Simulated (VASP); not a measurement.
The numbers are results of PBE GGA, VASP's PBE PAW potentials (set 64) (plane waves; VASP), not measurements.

VASP input:

**INCAR**
```
SYSTEM = Li
PREC = Accurate
ENCUT = 520
EDIFF = 1E-7
NELM = 100
ALGO = Normal
LREAL = .FALSE.
LASPH = .TRUE.
ISMEAR = 0
SIGMA = 0.05
GGA = PE
LWAVE = .FALSE.
LCHARG = .FALSE.
LORBIT = 11
ICHARG = 11
```

**KPOINTS**
```
k-points along high-symmetry lines
15
Line-mode
Reciprocal
  0.000000   0.000000   0.000000 ! GAMMA
  0.500000  -0.500000   0.500000 ! H

  0.500000  -0.500000   0.500000 ! H
  0.000000  -0.000000   0.500000 ! N

  0.000000  -0.000000   0.500000 ! N
  0.000000   0.000000   0.000000 ! GAMMA

  0.000000   0.000000   0.000000 ! GAMMA
  0.250000   0.250000   0.250000 ! P

  0.250000   0.250000   0.250000 ! P
  0.500000  -0.500000   0.500000 ! H

  0.250000   0.250000   0.250000 ! P
  0.000000  -0.000000   0.500000 ! N
```

File POSCAR:
```
Li
1
   -1.7140963321     1.7140963321     1.7140963321
    1.7140963321    -1.7140963321     1.7140963321
    1.7140963321     1.7140963321    -1.7140963321
Li
1
Direct
  0.0000000000   0.0000000000   0.0000000000
```

POTCAR, in this order: Li_sv (PBE.64 set). Program: vasp_std. Read from the step before: CHGCAR.

The resulting files:

OSZICAR:
```
       N       E                     dE             d eps       ncg     rms          rms(c)
DAV:   1     0.308758056700E-01    0.30876E-01   -0.71165E+02   930   0.412E+02
DAV:   2    -0.205578209275E+01   -0.20867E+01   -0.20634E+01  1270   0.573E+01
DAV:   3    -0.216789202566E+01   -0.11211E+00   -0.11104E+00  1100   0.862E+00
DAV:   4    -0.217165616300E+01   -0.37641E-02   -0.37621E-02  1155   0.152E+00
DAV:   5    -0.217182488922E+01   -0.16873E-03   -0.16871E-03  1140   0.185E-01
DAV:   6    -0.217182534593E+01   -0.45671E-06   -0.45667E-06  1175   0.145E-02
DAV:   7    -0.217182534743E+01   -0.15000E-08   -0.14811E-08   965   0.105E-03
   1 F= -.21718253E+01 E0= -.21717350E+01  d E =-.180794E-03
```

File OUTCAR:
```
 val. band max:        1.1733370961   @ k =   0.1071  -0.1071   0.5000

 cond. band min:       1.2887753207   @ k =   0.0893   0.0893   0.4107



 k-point     1 :       0.0000    0.0000    0.0000
  band No.  band energies     occupation
      1     -45.8759      2.00000
      2      -2.9259      2.00000
      3      15.3124      0.00000
      4      15.3124      0.00000
      5      15.3125      0.00000

 k-point     2 :       0.0357   -0.0357    0.0357
  band No.  band energies     occupation
      1     -45.8753      2.00000
      2      -2.8774      2.00000
      3      15.0391      0.00000
      4      15.0391      0.00000
      5      15.1902      0.00000

 k-point     3 :       0.0714   -0.0714    0.0714
  band No.  band energies     occupation
      1     -45.8739      2.00000
      2      -2.7321      2.00000
      3      14.2948      0.00000
      4      14.2949      0.00000
      5      14.8842      0.00000

 k-point     4 :       0.1071   -0.1071    0.1071
  band No.  band energies     occupation
      1     -45.8717      2.00000
      2      -2.4889      2.00000
      3      13.2823      0.00000
      4      13.2824      0.00000
      5      14.5072      0.00000

 k-point     5 :       0.1429   -0.1429    0.1429
  band No.  band energies     occupation
      1     -45.8686      2.00000
      2      -2.1464      2.00000
      3      12.1891      0.00000
      4      12.1891      0.00000
      5      14.1432      0.00000

 k-point     6 :       0.1786   -0.1786    0.1786
  band No.  band energies     occupation
      1     -45.8651      2.00000
      2      -1.7034      2.00000
      3      11.1186      0.00000
      4      11.1186      0.00000
      5      13.7280      0.00000

 k-point     7 :       0.2143   -0.2143    0.2143
  band No.  band energies     occupation
      1     -45.8613      2.00000
      2      -1.1572      2.00000
      3      10.1200      0.00000
      4      10.1200      0.00000
...
```

The density is held fixed in this step, so its total energy and stress have no physical meaning. Li is a metal: the "val. band max" and "cond. band min" are only the highest filled and lowest empty levels among the sampled k-points, and the space between them is not a band gap. The occupations come from filling the k-points on these lines alone, so they don't locate the metal's Fermi level; that takes a uniform k-mesh.

The compound is Li in the bcc structure. It was relaxed first, which changed the volume by -5 %.
